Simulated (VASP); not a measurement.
Input:

```
CELL_PARAMETERS angstrom
      6.87057     0.00000     0.00000
      0.00000     2.80490     0.00000
      0.00000     0.00000    29.75346
ATOMIC_POSITIONS crystal
  Pt 0.68967 0.25000 0.27600
  Pt 0.01604 0.75000 0.29432
  Pt 0.33604 0.25000 0.31756
  Pt 0.65676 0.75000 0.35355
  Pt 0.99778 0.25000 0.37666
  Pt 0.32282 0.75000 0.40455
  Pt 0.65850 0.25000 0.43264
  Pt 0.99595 0.75000 0.45881
  Pt 0.32958 0.25000 0.48699
  Pt 0.67042 0.75000 0.51301
  Pt 0.00405 0.25000 0.54119
  Pt 0.34150 0.75000 0.56736
  Pt 0.67718 0.25000 0.59545
  Pt 0.00222 0.75000 0.62334
  Pt 0.34324 0.25000 0.64645
  Pt 0.66396 0.75000 0.68244
  Pt 0.98396 0.25000 0.70568
  Pt 0.31033 0.75000 0.72400
```

These are PBE GGA, VASP's PBE PAW potentials (set 64) (plane waves; VASP 6.6.1) values and carry that method's errors. Settings: PREC = Normal, LREAL = Auto, 400 eV cut-off, 4×10×1 Γ-centred mesh, first-order Methfessel-Paxton smearing of 0.10 eV, potentials Pt.

Unless said otherwise, spin-orbit coupling is left out, though it shifts the bands of the heavy elements here.

Task: Predict the energy per atom (σ→0), band gap (on the k-mesh) with the smallest direct gap where there is one.

Result: 
```json
{
 "band gap (on the k-mesh)": "none (metal, semimetal or under 0.01 eV)",
 "energy per atom (σ→0)": "-5.872 eV/atom"
}
```

Total energies compare only between runs with the same potentials, cut-off and functional.

The cell is a thin slab with vacuum, built from Pt (fcc): (211) face.
